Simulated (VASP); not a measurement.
OSZICAR of a VASP run on HfS$_{2}$ (1T layered):

**OSZICAR**
```
       N       E                     dE             d eps       ncg     rms          rms(c)
DAV:   1     0.795079474047E+02    0.79508E+02   -0.97467E+03   542   0.104E+03
DAV:   2    -0.200600869006E+02   -0.99568E+02   -0.97564E+02   664   0.227E+02
DAV:   3    -0.247386066132E+02   -0.46785E+01   -0.46708E+01   706   0.467E+01
DAV:   4    -0.248009331816E+02   -0.62327E-01   -0.62311E-01   657   0.608E+00
DAV:   5    -0.248026446508E+02   -0.17115E-02   -0.17113E-02   735   0.917E-01    0.484E+01
DAV:   6    -0.230250267075E+02    0.17776E+01   -0.59170E+00   608   0.121E+01    0.366E+01
DAV:   7    -0.229825622184E+02    0.42464E-01   -0.18227E+00   657   0.844E+00    0.355E+00
DAV:   8    -0.229219768067E+02    0.60585E-01   -0.30368E-01   601   0.344E+00    0.182E+00
DAV:   9    -0.229195463333E+02    0.24305E-02   -0.30117E-02   720   0.114E+00    0.885E-01
DAV:  10    -0.229195673687E+02   -0.21035E-04   -0.31165E-03   699   0.319E-01    0.325E-01
DAV:  11    -0.229196792858E+02   -0.11192E-03   -0.61769E-04   697   0.149E-01    0.324E-01
DAV:  12    -0.229196534439E+02    0.25842E-04   -0.11151E-04   671   0.586E-02    0.882E-02
DAV:  13    -0.229196564110E+02   -0.29672E-05   -0.10847E-05   671   0.231E-02    0.169E-02
DAV:  14    -0.229196574173E+02   -0.10063E-05   -0.15792E-06   720   0.899E-03    0.716E-03
DAV:  15    -0.229196574346E+02   -0.17295E-07   -0.14858E-07   746   0.283E-03    0.105E-03
DAV:  16    -0.229196574641E+02   -0.29504E-07   -0.40649E-08   678   0.119E-03    0.232E-03
DAV:  17    -0.229196574713E+02   -0.71591E-08   -0.75492E-09   493   0.570E-04
   1 F= -.22919657E+02 E0= -.22919657E+02  d E =-.229197E+02
       N       E                     dE             d eps       ncg     rms          rms(c)
DAV:   1    -0.229196626209E+02   -0.51568E-05   -0.52398E-04   531   0.115E-01    0.277E-02
DAV:   2    -0.229196647409E+02   -0.21200E-05   -0.23774E-05   643   0.296E-02    0.157E-02
DAV:   3    -0.229196647703E+02   -0.29349E-07   -0.53252E-07   678   0.493E-03    0.694E-03
DAV:   4    -0.229196648790E+02   -0.10867E-06   -0.13658E-07   657   0.198E-03    0.203E-03
DAV:   5    -0.229196649141E+02   -0.35101E-07   -0.49852E-09   346   0.496E-04    0.497E-04
DAV:   6    -0.229196649107E+02    0.33192E-08   -0.23945E-09   346   0.308E-04
   2 F= -.22919665E+02 E0= -.22919665E+02  d E =-.743947E-05
       N       E                     dE             d eps       ncg     rms          rms(c)
DAV:   1    -0.229196654954E+02   -0.58130E-06   -0.29710E-04   524   0.864E-02    0.210E-02
DAV:   2    -0.229196667334E+02   -0.12381E-05   -0.13418E-05   643   0.222E-02    0.118E-02
DAV:   3    -0.229196667750E+02   -0.41583E-07   -0.30393E-07   671   0.373E-03    0.514E-03
DAV:   4    -0.229196668580E+02   -0.82951E-07   -0.76483E-08   650   0.149E-03    0.150E-03
DAV:   5    -0.229196668838E+02   -0.25874E-07   -0.26234E-09   339   0.363E-04    0.369E-04
DAV:   6    -0.229196668815E+02    0.23097E-08   -0.13240E-09   325   0.229E-04
   3 F= -.22919667E+02 E0= -.22919667E+02  d E =-.197077E-05
```

Problem. Which electronic solver shows in the log?

Solution. It is blocked Davidson (ALGO = Normal, or the opening steps of other solvers). The INCAR had ALGO = Normal.

Problem. Can the final energy be trusted as converged?

Solution. Self-consistency was reached. It stopped with EDIFF = 1E-8, NELM = 100, NSW = 30 and EDIFFG = -0.001 after 3 ionic steps (PBE GGA, plane waves, VASP's PBE PAW potentials (set 64)). Without a dispersion term in the relaxation, distances and binding between the weakly bound layers, chains or molecules are unreliable, and so is what depends on them.

The compound is HfS2 in the 1T layered structure. This run relaxes the ions in a fixed cell. Symmetry was kept, so distortions that lower it aren't found. The start is the result of an earlier pass.
